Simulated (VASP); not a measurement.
GaSb (zinc blende) is relaxed at rising pressure, each step from the one before. Symmetry mostly holds the structure type, and other phases were not tried. The mesh and the smearing change along the series, which can leave a small step in it.

Data:

GaSb is modelled in the cubic space group F-43m (No. 216), the zinc blende structure, Pearson symbol cF8. Conventional cell: a = b = c = 6.1163 Å, α = β = γ = 90.00°. Ga on 4a is surrounded by 4 Sb at 2.648 Å (tetrahedral). Sb on 4d has 4 Ga at 2.648 Å (tetrahedral). (Neighbours: up to the widest gap in distance over summed covalent radii, below 1.35, at either atom; cation-cation and far metal-metal contacts left out.)
(The calculation used a cell of 2 atoms; values per cell refer to that cell.)

These are PBEsol GGA, VASP's PBE PAW potentials (set 64) (plane waves; VASP 6.6.1) values and carry that method's errors. Run with 500 eV cut-off, Γ-centred meshes as listed, first-order Methfessel-Paxton smearing of 0.10 eV at 0 and 45 GPa and Gaussian smearing of 0.05 eV at the pressures between, potentials Ga_d Sb.

| P (GPa) | V (Å³/atom) | H − H(0) (eV/atom) | space group | k-mesh |
|---|---|---|---|---|
| 0 | 28.60 | 0.000 | F-43m | 10×10×10 |
| 5 | 26.39 | 0.858 | F-43m | 8×8×8 |
| 10 | 24.88 | 1.656 | F-43m | 8×8×8 |
| 20 | 22.79 | 3.138 | F-43m | 8×8×8 |
| 30 | 21.33 | 4.512 | F-43m | 8×8×8 |
| 45 | 19.76 | 6.428 | F-43m | 12×12×12 |

Pressures at which the relaxation failed are left out.
